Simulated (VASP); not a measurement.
Calculation: PBEsol GGA, VASP's PBE PAW potentials (set 64) (plane waves; VASP 6.6.1).

Input for VASP

**INCAR**
```
SYSTEM = ZrAu2
PREC = Accurate
ENCUT = 400
EDIFF = 1E-7
NELM = 100
ALGO = Normal
LREAL = .FALSE.
LASPH = .TRUE.
ISMEAR = 0
SIGMA = 0.05
GGA = PS
LMAXMIX = 6
LWAVE = .FALSE.
LCHARG = .FALSE.
LORBIT = 11
ICHARG = 11
```

**KPOINTS**
```
k-points along high-symmetry lines
10
Line-mode
Reciprocal
  0.000000   0.000000   0.000000 ! GAMMA
  0.000000   0.000000   0.500000 ! X

  0.000000   0.000000   0.500000 ! X
  0.250000   0.250000   0.250000 ! P

  0.250000   0.250000   0.250000 ! P
  0.000000   0.500000   0.000000 ! N

  0.000000   0.500000   0.000000 ! N
  0.000000   0.000000   0.000000 ! GAMMA

  0.000000   0.000000   0.000000 ! GAMMA
  0.500000   0.500000  -0.500000 ! M

  0.500000   0.500000  -0.500000 ! M
  0.290867   0.709133  -0.290867 ! S

 -0.290867   0.290867   0.290867 ! S_0
  0.000000   0.000000   0.000000 ! GAMMA

  0.000000   0.000000   0.500000 ! X
 -0.081733   0.081733   0.500000 ! R

  0.500000   0.500000  -0.081733 ! G
  0.500000   0.500000  -0.500000 ! M
```

File POSCAR:
```
ZrAu2
1.0
 -1.7697634461   1.7697634461   4.3652270930
  1.7697634461  -1.7697634461   4.3652270930
  1.7697634461   1.7697634461  -4.3652270930
Zr Au
1 2
Cart
  1.7697634461   1.7697634461  -4.3652270930
 -0.0000000000   0.0000000000   5.8386074541
 -0.0000000000   0.0000000000   2.8918467319
```

POTCAR, in this order: Zr_sv Au (PBE.64 set). Program: vasp_std. Read from the step before: CHGCAR.

The run wrote:

### OUTCAR
```
 ion  position               nearest neighbor table
   1  0.000  0.000  0.000-   2 2.89   3 2.89   2 2.90   3 2.90   2 2.90   2 2.90   2 2.90   3 2.90
                             3 2.90   3 2.90
   2  0.669  0.669  0.000-   3 2.88   3 2.88   3 2.88   3 2.88   1 2.89   1 2.90   1 2.90   1 2.90
                             1 2.90   3 2.95
   3  0.331  0.331  0.000-   2 2.88   2 2.88   2 2.88   2 2.88   1 2.89   1 2.90   1 2.90   1 2.90
                             1 2.90   2 2.95
  LATTYP: Found a body centered tetragonal cell.
 ALAT       =     3.5395268922
 C/A-ratio  =     2.4665596425
 Subroutine PRICEL returns:
 Original cell was already a primitive cell.
 Subroutine GETGRP returns: Found 16 space group operations
The static configuration has the point symmetry D_4h.
The dynamic configuration has the point symmetry D_4h.
 Subroutine INISYM returns: Found 16 space group operations
   k-points           NKPTS =     90   k-points in BZ     NKDIM =     90   number of bands    NBANDS=     21
   number of dos      NEDOS =    301   number of ions     NIONS =      3
   total plane-waves  NPLWV =  46656
   dimension x,y,z NGX =    36 NGY =   36 NGZ =   36
   dimension x,y,z NGXF=    72 NGYF=   72 NGZF=   72
   ions per type =               1   2
   PREC   = accura    normal or accurate (medium, high low for compatibility)
   ISTART =      0    job   : 0-new  1-cont  2-samecut
   ICHARG =     11    charge: 1-file 2-atom 10-const
   ISPIN  =      1    spin polarized calculation?
   LNONCOLLINEAR =      F non collinear calculations
   LSORBIT =      F    spin-orbit coupling
   INIWAV =      1    electr: 0-lowe 1-rand  2-diag
   ENCUT  =  400.0 eV  29.40 Ry    5.42 a.u.   8.21  8.21  8.21*2*pi/ulx,y,z
   NELM   =    100;   NELMIN=  2; NELMDL= -5     # of ELM steps
   EDIFF  = 0.1E-06   stopping-criterion for ELM
   LREAL  =      F    real-space projection
   NLSPLINE    = F    spline interpolate recip. space projectors
   LMAXMIX     =    6 max onsite mixed and CHGCAR
   VOSKOWN=      0    Vosko Wilk Nusair interpolation
   EDIFFG = 0.1E-05   stopping-criterion for IOM
   NSW    =      0    number of steps for IOM
   NBLOCK =      1;   KBLOCK =      1    inner block; outer block
   IBRION =     -1    ionic relax: 0-MD 1-quasi-New 2-CG
   NFREE  =      0    steps in history (QN), initial steepest desc. (CG)
   ISIF   =      2    stress and relaxation
   ISYM   =      2    0-nonsym 1-usesym 2-fastsym
   TEIN   =    0.0    initial temperature
   TEBEG  =    0.0;   TEEND  =   0.0 temperature during run
   SMASS  =  -3.00    Nose mass-parameter (am)
   PSTRESS=    0.0 pullay stress
   NELECT =      34.0000    total number of electrons
   EFERMI =   0.00;   METHOD = LEGACY
   ISMEAR =     0;   SIGMA  =   0.05  broadening in eV -4-tet -1-fermi 0-gaus
   IALGO  =     38    algorithm
   LDIAG  =      T    sub-space diagonalisation (order eigenvalues)
   IMIX   =      4    mixing-type and parameters
     AMIX     =   0.40;   BMIX     =  1.00
     AMIX_MAG =   1.60;   BMIX_MAG =  1.00
     AMIN     =   0.10
   GGA     = PS    functional components
   VOSKOWN =     0    Vosko Wilk Nusair interpolation
   LHFCALC =     F    Hartree Fock is set to
   LHFONE  =     F    Hartree Fock one center treatment
   AEXX    =    0.0000 exact exchange contribution
   IVDW    =     0    specifies the selected vdW correction
   LEPSILON=     F    determine dielectric tensor
   LRPA    =     F    only Hartree local field effects (RPA)
  energy-cutoff  :      400.00
  volume of cell :       54.69
      direct lattice vectors                 reciprocal lattice vectors
    -1.769763446  1.769763446  4.365227093     0.000000000  0.282523634  0.114541578
     1.769763446 -1.769763446  4.365227093     0.282523634  0.000000000  0.114541578
     1.769763446  1.769763446 -4.365227093     0.282523634  0.282523634  0.000000000
 k-point     1 :   0.0000 0.0000 0.0000  plane waves:    1015
 k-point     2 :   0.0000 0.0000 0.0556  plane waves:     999
 k-point     3 :   0.0000 0.0000 0.1111  plane waves:    1002
 k-point     4 :   0.0000 0.0000 0.1667  plane waves:     994
 k-point     5 :   0.0000 0.0000 0.2222  plane waves:     982
...
```

### OSZICAR
```
       N       E                     dE             d eps       ncg     rms          rms(c)
DAV:   1     0.216761995119E+03    0.21676E+03   -0.16153E+04  3780   0.132E+03
DAV:   2    -0.102548924895E+02   -0.22702E+03   -0.21976E+03  4318   0.342E+02
DAV:   3    -0.185098983725E+02   -0.82550E+01   -0.81548E+01  5761   0.579E+01
DAV:   4    -0.186939261979E+02   -0.18403E+00   -0.18352E+00  4663   0.769E+00
DAV:   5    -0.186981152196E+02   -0.41890E-02   -0.41879E-02  5239   0.986E-01
DAV:   6    -0.186981700714E+02   -0.54852E-04   -0.54851E-04  4670   0.116E-01
DAV:   7    -0.186981710620E+02   -0.99064E-06   -0.99065E-06  5281   0.135E-02
DAV:   8    -0.186981710740E+02   -0.11990E-07   -0.13380E-07  3338   0.164E-03
   1 F= -.18698171E+02 E0= -.18695347E+02  d E =-.564902E-02
```

File OUTCAR:
```
 val. band max:       10.4372691581   @ k =   0.0000   0.4444   0.0000

 cond. band min:      10.4461822093   @ k =   0.1944   0.1944   0.3056



 k-point     1 :       0.0000    0.0000    0.0000
  band No.  band energies     occupation
      1     -39.1219      2.00000
      2     -17.2383      2.00000
      3     -17.0797      2.00000
      4     -17.0797      2.00000
      5       0.9476      2.00000
      6       3.8443      2.00000
      7       4.4674      2.00000
      8       4.5644      2.00000
      9       4.7508      2.00000
     10       5.1202      2.00000
     11       5.2684      2.00000
     12       5.2684      2.00000
     13       5.4930      2.00000
     14       5.4930      2.00000
     15       6.6911      2.00000
     16       8.3221      2.00000
     17      10.4671      0.48081
     18      10.7196      0.00000
     19      10.7196      0.00000
     20      11.9750      0.00000
     21      13.0260      0.00000

 k-point     2 :       0.0000    0.0000    0.0556
  band No.  band energies     occupation
      1     -39.1210      2.00000
      2     -17.2367      2.00000
      3     -17.0862      2.00000
      4     -17.0854      2.00000
      5       1.0459      2.00000
      6       3.8702      2.00000
      7       4.4551      2.00000
      8       4.5570      2.00000
      9       4.7122      2.00000
     10       5.0401      2.00000
     11       5.2525      2.00000
     12       5.2708      2.00000
     13       5.4707      2.00000
     14       5.6091      2.00000
     15       6.6551      2.00000
     16       8.3912      2.00000
     17      10.4853      0.22282
     18      10.5167      0.03497
     19      10.6788      0.00000
     20      12.4555      0.00000
     21      12.9995      0.00000

 k-point     3 :       0.0000    0.0000    0.1111
  band No.  band energies     occupation
      1     -39.1185      2.00000
      2     -17.2324      2.00000
      3     -17.1051      2.00000
      4     -17.1022      2.00000
...
```

The density is held fixed in this step, so its total energy and stress have no physical meaning. Unless said otherwise, spin-orbit coupling is left out, though it shifts the bands of the heavy elements here.

The structure comes from a computed database's ZrAu2 entry (I4/mmm); how it stands against other phases isn't given here. It was relaxed first.
